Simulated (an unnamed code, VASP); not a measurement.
## Cross-check of HfTe2 between VASP and the unnamed code

Wanted: the spread between two codes on one cell, functional and k mesh. The cell is taken from a series of runs on this material, whose earlier steps may have relaxed, scaled, displaced or heated it; both programs get it as it stands.

Main program and level: unnamed code; plane waves, with VASP 6.6.1 beside it; LDA.

**1. The structure**

The cell holds 3 atoms: 1 Hf and 2 Te. Its edges and angles: a = 3.878 Å, b = 3.878 Å, c = 31.000 Å, α = 90.0°, β = 90.0°, γ = 120.0°. Vacuum lies along c.

As a file:

```cif
data_structure
_symmetry_space_group_name_H-M 'P 1'
_symmetry_Int_Tables_number 1
_cell_length_a 3.8780
_cell_length_b 3.8780
_cell_length_c 31.0000
_cell_angle_alpha 90.000
_cell_angle_beta 90.000
_cell_angle_gamma 120.000
_cell_volume 403.74
loop_
_atom_site_label
_atom_site_type_symbol
_atom_site_fract_x
_atom_site_fract_y
_atom_site_fract_z
_atom_site_occupancy
Hf1 Hf 0.33333 0.66667 0.32258 1
Te2 Te 0.66667 0.33333 0.38094 1
Te3 Te 0.66667 0.33333 0.26422 1
```

**2. The unnamed code: zone-centre phonons, LDA**

The unnamed code runs on its PAW soft_1 files.

Second derivatives magnify differences that forces hide, and they need a tight electronic threshold.

The input, input.yaml:

```yaml
crystal:
  lattice:
    - [3.8779593089, 0.0, 0.0]
    - [-1.9389796545, 3.3584112764, 0.0]
    - [0.0, 0.0, 31.0]
  atoms:
    - { symbol: Hf, position: [0.3333333333, 0.6666666667, 0.3225806452] }
    - { symbol: Te, position: [0.6666666667, 0.3333333333, 0.3809372497] }
    - { symbol: Te, position: [0.6666666667, 0.3333333333, 0.2642240407] }
  periodic: [true, true, false]
kpoints:
  mp_grid: { grid: [12, 12, 1] }
hamiltonian:
  xc: lda
  pseudopotentials: { kind: paw, paw: { folder: soft_1 }, xc_functional: pbe }
scf:
  occupations: { method: fixed }
output:
  eigenvalues: true
phonons:
  method: dfpt
```

Started as:

```
> dft run input.yaml --threads 4 --pin off --max-ram 16384MiB --backend cpu --events-out ev --progress --plain --runs-dir out
```

Numbers of over 12 decimals in the logs are rounded to 6 here.

The log of the run:

```text
Warning: crystal.symmetry: narrowed to the stabiliser of the run's FFT grids — unitary ops 12 → 6. A phonons.method: dfpt run fills in the rows of the dynamical matrix that it does not solve by its symmetry operations, which is exact only for operations that map its FFT grids onto themselves: filled in by any other, the frequencies could depend on the order in which like atoms are typed, or, by more than the grids' own error, on where the crystal sits among the grids' points. Excluded: 6 operations. The run can therefore solve more perturbations, solve them on more k-points, or both, and cost more. [rest of the remark cut]
Engine: dft, aarch64-unknown-linux-gnu
Pseudopotentials: kind: paw
Pseudopotential: Hf, paw, valence charge 26, recommended cutoff 420 eV (normal), soft_1/Hf.paw
Pseudopotential: Te, paw, valence charge 16, recommended cutoff 420 eV (normal), soft_1/Te.paw
Functional definition: SPW92
  exchange = slater_x
  correlation = pw_c
Crystal: 3 atoms, lattice volume = 403.737 Å³
Basis set: ecut = 420 eV, 7951 PW (Γ), exchange–correlation on 54×54×432 points (8 copies of the dense FFT grid, shifted against one another)
Bands: 35, of which v1, the nominal top of the filled ones, is band 29 counted from 1 (28 counted from 0)
Symmetry: 12 space group operations
k-points: 43 of 144 (irreducible under 2 space group operations, time reversal used)
Non-local potential: Hf, projectors of the file, l = 0: 3, l = 1: 2, l = 2: 2, l = 3: 3
Non-local potential: Te, projectors of the file, l = 0: 2, l = 1: 2, l = 2: 2, l = 3: 1
PAW form: soft (Blöchl's): semilocal exchange-correlation on the pseudo side does not see the compensation charge
PAW frozen core: Hf, regenerated for the run's functional, and the local potential with it (the file was generated under x = pbe(κ = 0.804, μ = 0.219515), c = pbe(β = 0.066725))
PAW frozen core: Te, regenerated for the run's functional, and the local potential with it (the file was generated under x = pbe(κ = 0.804, μ = 0.219515), c = pbe(β = 0.066725))
PAW one-centre angular grid: Hf, 590 points (default); XC on 64 Gauss nodes
PAW one-centre angular grid: Te, 590 points (default); XC on 64 Gauss nodes
Initial density: superposition of atomic densities (neutral atoms: chi_scale 0, normalization atom)
Initial wavefunctions: pseudopotential atomic-orbital guess
Functional: x = slater, c = lda
iter 1 solved again at ethr=2.01e-3 eV; its pass at ethr=3.10e-3 eV (dr2=1.17e0 eV) is discarded
SCF iter   1: F=—  HF=-29134.189884 eV  |F-HF|=—  |Δ(HF+E_count)|=         —  Δρ=1.41e-2  dr2=1.17e0  ethr=2.01e-3  ⟨swp⟩=1.3  Hψ=8515  notcnv=0  defer=136
preconditioner: auto → Resta (q_TF=auto, 1.974 Å⁻¹)  ε∞=1.8  [insulator: Δε(μ)=0.606 eV  Ē_g=11.110 eV  n_scr=60 (ndim 8)  ℏωp=10.1 eV  f_vac=0.751  ε∞_Penn≈1.8  vacuum switching on, ρ_ref=9.0e-3 e/Å³]
SCF iter   2: F=—  HF=-29133.867459 eV  |F-HF|=—  |Δ(HF+E_count)|=   3.22e-1  Δρ=6.34e-3  dr2=2.18e-1  ethr=2.01e-3  ⟨swp⟩=3.9  Hψ=2442  notcnv=0  defer=160
SCF iter   3: F=—  HF=-29133.855379 eV  |F-HF|=—  |Δ(HF+E_count)|=   1.21e-2  Δρ=3.89e-3  dr2=2.06e-1  ethr=3.75e-4  ⟨swp⟩=5.0  Hψ=3509  notcnv=0  defer=169
SCF iter   4: F=—  HF=-29133.823163 eV  |F-HF|=—  |Δ(HF+E_count)|=   3.22e-2  Δρ=1.40e-3  dr2=8.67e-3  ethr=3.56e-4  ⟨swp⟩=4.0  Hψ=2222  notcnv=0  defer=170
SCF iter   5: F=—  HF=-29133.822415 eV  |F-HF|=—  |Δ(HF+E_count)|=   7.48e-4  Δρ=3.92e-4  dr2=3.35e-4  ethr=1.50e-5  ⟨swp⟩=3.7  Hψ=3241  notcnv=0  defer=171
SCF iter   6: F=—  HF=-29133.822419 eV  |F-HF|=—  |Δ(HF+E_count)|=   3.57e-6  Δρ=1.35e-4  dr2=3.80e-5  ethr=5.78e-7  ⟨swp⟩=3.5  Hψ=3408  notcnv=0  defer=171
SCF iter   7: F=—  HF=-29133.822416 eV  |F-HF|=—  |Δ(HF+E_count)|=   3.36e-6  Δρ=6.74e-5  dr2=1.41e-5  ethr=6.55e-8  ⟨swp⟩=3.1  Hψ=3170  notcnv=0  defer=171
SCF iter   8: F=—  HF=-29133.822412 eV  |F-HF|=—  |Δ(HF+E_count)|=   3.47e-6  Δρ=2.06e-5  dr2=1.36e-6  ethr=2.43e-8  ⟨swp⟩=2.9  Hψ=3242  notcnv=0  defer=167
SCF iter   9: F=—  HF=-29133.822489 eV  |F-HF|=—  |Δ(HF+E_count)|=   7.67e-5  Δρ=4.34e-6  dr2=5.47e-8  ethr=2.34e-9  ⟨swp⟩=3.0  Hψ=3346  notcnv=0  defer=164
SCF iter  10: F=—  HF=-29133.822489 eV  |F-HF|=—  |Δ(HF+E_count)|=   9.98e-9  Δρ=1.94e-6  dr2=9.85e-9  ethr=9.43e-11  ⟨swp⟩=3.0  Hψ=2960  notcnv=0  defer=162
SCF iter  11: F=-29133.822489 eV  HF=-29133.822489 eV  |F-HF|=2.91e-11  |Δ(HF+E_count)|=   2.07e-9  Δρ=8.65e-8  dr2=3.48e-11  ethr=1.00e-12  ⟨swp⟩=26.3  Hψ=17707  notcnv=0
SCF 1 converged in 11 iterations: F = -29133.822489 eV  dr2 = 3.48e-11
  greatest PAW one-centre occupation: 0.999 electrons in one spin orbital (limit 2), on the Te atom at site 2 (counted from 0), in its partial waves of l = 2
DFPT response loops at Γ: preconditioner auto → none (the input reference at scf.mixing.eps_inf says where Resta's filter doesn't serve); β = 0.50; Broyden in place of MSR1
SCF converged after 11 iterations
Free energy (F): -29133.822489 eV
Harris-Foulkes:  -29133.822489 eV  (|F-HF|=2.91e-11)
Internal energy: -29133.822489 eV  (E = F + TS)
E sigma→0 (E₀):  -29133.822489 eV
Fermi energy:    -5.763969 eV
--- Per-component energies (eV) ---
  E_band       = -1589.206836
  E_kinetic    = 754.748249
  E_local      = -153161.725764  (includes V_loc(G=0)·N_el)
  E_nonlocal   = 217.881819
  E_hartree    = 75962.516830
  E_xc         = -506.946363
  E_vxc        = -458.399029  (∫ρ·V_xc dr)
  E_paw        = -16494.161202  (= ΣΔE_a)
  E_vpaw       = -866.745829  (= ΣTr[D̂ρ^β])
  E_aug_tail   = 0.000259  (compensation charges beyond the density's cutoff)
  E_ewald      = 64090.049311
  E_core_change = 3.814372  (= ΣΔE_core)
  E_smearing   = -0.000000  (= −TS)
  E_closure    = 0.000000  (closes the sum)
  Σ components = -29133.822489   (vs F -29133.822489, Δ=0.00e0)
--- Band table (eV; the first three rows and the last of 43) ---
  k-point 0: bands = [... 25 lower, -6.7398, -6.4289, -5.7640, -5.7640, -4.2858, -2.3064, -2.3064, -2.1108, ... 2 higher]
  k-point 1: bands = [... 25 lower, -6.6920, -6.5672, -5.9056, -5.8390, -4.3504, -2.4474, -2.3951, -2.2094, ... 2 higher]
  k-point 2: bands = [... 25 lower, -6.9916, -6.5642, -6.2364, -6.0210, -4.6022, -2.6650, -2.5055, -2.4205, ... 2 higher]
  k-point 42: bands = [... 25 lower, -8.3418, -7.7154, -7.5811, -6.2245, -4.8476, -2.8093, -2.4450, -1.9287, ... 2 higher]
--- Phonons (Γ-DFPT): 6 representative perturbations + reference, on 43 of 144 k-points (Σ response iterations 26) ---
  ASR residual: 2.548e-4 → 0.000e0 eV/Å²; symmetrization residual: 1.279e-4 eV/Å²
  The last average, over the group as it would stand without the narrowing to the FFT grids, took up to 3.312e-5 eV/Å² of the zone centre's force constants
  ASR residual per site (eV/Å²): 2.55e-4 1.11e-4 2.07e-4
  Γ frequencies (cm⁻¹): 0.00 0.00 0.00 53.92 53.92 129.89 129.89 158.75 175.50
  non-analytic LO–TO correction: not included (Born effective charges unavailable; polar crystals: no LO–TO splitting at Γ)
```

Elapsed: 1.9 min, on 4 threads of Arm Neoverse V2, shared host; peak memory 2 GiB.

(Part 1 of 2 ends here.)

[Lines on the potential files, build, host, timing and source positions are cut from VASP's logs without a mark.]

[Logs are printed without paths, hosts, clocks, repeated set-up lines and the standing remarks that a program may print on its own settings, such as how far it seeks lower states.]

[Hosts, paths, dates, database ids (printed as entryN), source tags and the programs' standing remarks are cut or masked in the printed files.]

[VASP runs that did not converge can be left out without a line of their own.]
